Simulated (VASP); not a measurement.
Calculation: LDA (Ceperley-Alder, Perdew-Zunger), VASP's LDA PAW potentials (set 64) (plane waves; VASP 6.6.1).

VASP ran on this input.

### INCAR
```
! general
SYSTEM = CaSi2
PREC   = Accurate
ENCUT  = 400   ! plane-wave cut-off (eV)
LREAL  = F   ! projection in real space or not
LASPH  = T   ! aspherical one-centre terms

! electronic loop
EDIFF  = 1E-8   ! SCF stop (eV)
NELM   = 100   ! most electronic steps
ALGO   = Normal

! smearing
ISMEAR = 1
SIGMA  = 0.1   ! width (eV)

! ions
IBRION = 1   ! quasi-Newton
NSW    = 30   ! most ionic steps
ISIF   = 2   ! forces and stress, cell fixed
EDIFFG = -0.001

! output
LWAVE  = F
LCHARG = F
```

KPOINTS:
```
Automatic mesh
0
Gamma
8 8 6
0 0 0
```

File POSCAR:
```
CaSi2
1
    3.8481223838     0.0000000000    -0.0000000000
   -1.9240611919     3.3325713351    -0.0000000000
    0.0000000000     0.0000000000     4.7171093546
Ca Si
1 2
Direct
  0.0000000000   0.0000000000   1.0000000000
  0.6666670000   0.3333330000   0.5870156436
  0.3333330000   0.6666670000   0.4129843564
```

POTCAR, in this order: Ca_sv Si (LDA.64 set). Program: vasp_std.

Output of the run:

### OSZICAR
```
       N       E                     dE             d eps       ncg     rms          rms(c)
DAV:   1     0.827406051299E+02    0.82741E+02   -0.72764E+03  1300   0.103E+03
DAV:   2    -0.121670387548E+02   -0.94908E+02   -0.92878E+02  1505   0.250E+02
DAV:   3    -0.155145375293E+02   -0.33475E+01   -0.32675E+01  2058   0.432E+01
DAV:   4    -0.156459117591E+02   -0.13137E+00   -0.13121E+00  1879   0.766E+00
DAV:   5    -0.156483709172E+02   -0.24592E-02   -0.24590E-02  1943   0.962E-01    0.580E+00
DAV:   6    -0.155175789466E+02    0.13079E+00   -0.81223E-02  1603   0.196E+00    0.345E+00
DAV:   7    -0.154597544039E+02    0.57825E-01   -0.12166E-01  1706   0.258E+00    0.205E-01
DAV:   8    -0.154593484841E+02    0.40592E-03   -0.10339E-02  1617   0.565E-01    0.908E-02
DAV:   9    -0.154593850566E+02   -0.36572E-04   -0.39214E-04  1940   0.126E-01    0.549E-02
DAV:  10    -0.154593937009E+02   -0.86444E-05   -0.51869E-05  1746   0.470E-02    0.110E-02
DAV:  11    -0.154593926475E+02    0.10534E-05   -0.60877E-06  1693   0.199E-02    0.731E-03
DAV:  12    -0.154593926389E+02    0.86375E-08   -0.31655E-07  1640   0.397E-03    0.251E-03
DAV:  13    -0.154593926265E+02    0.12384E-07   -0.40947E-08  1673   0.156E-03    0.763E-04
DAV:  14    -0.154593926295E+02   -0.30486E-08   -0.34776E-09   940   0.637E-04
   1 F= -.15459393E+02 E0= -.15459439E+02  d E =-.154594E+02
```

File OUTCAR:
```
------------------------ aborting loop because EDIFF is reached ----------------------------------------
  FORCE on cell =-STRESS in cart. coord.  units (eV):
  Direction    XX          YY          ZZ          XY          YZ          ZX
  --------------------------------------------------------------------------------------
  Total       -0.0263478     -0.0263478      0.0008984     -0.0000000      0.0000000      0.0000000
  in kB       -0.6978311     -0.6978309      0.0237936     -0.0000000      0.0000000      0.0000000
  external PRESSURE =      -0.4572895 kB  Pullay stress =       0.0000000 kB
  volume of cell :       60.49
      direct lattice vectors                 reciprocal lattice vectors
     3.848122384  0.000000000  0.000000000     0.259866995  0.150034298  0.000000000
    -1.924061192  3.332571335  0.000000000     0.000000000  0.300068596  0.000000000
     0.000000000  0.000000000  4.717109355     0.000000000  0.000000000  0.211994237
  FREE ENERGIE OF THE ION-ELECTRON SYSTEM (eV)
  ---------------------------------------------------
  free  energy   TOTEN  =       -15.4593926295 eV

  energy  without entropy=      -15.4595321571  energy(sigma->0) =      -15.45943914

 reached required accuracy - stopping structural energy minimisation
```
(Selected blocks of OUTCAR.)

The structure comes from a computed database's CaSi2 entry (P-3m1); how it stands against other phases isn't given here. It was relaxed first, which changed the volume by -6 %. The start is the result of an earlier pass.
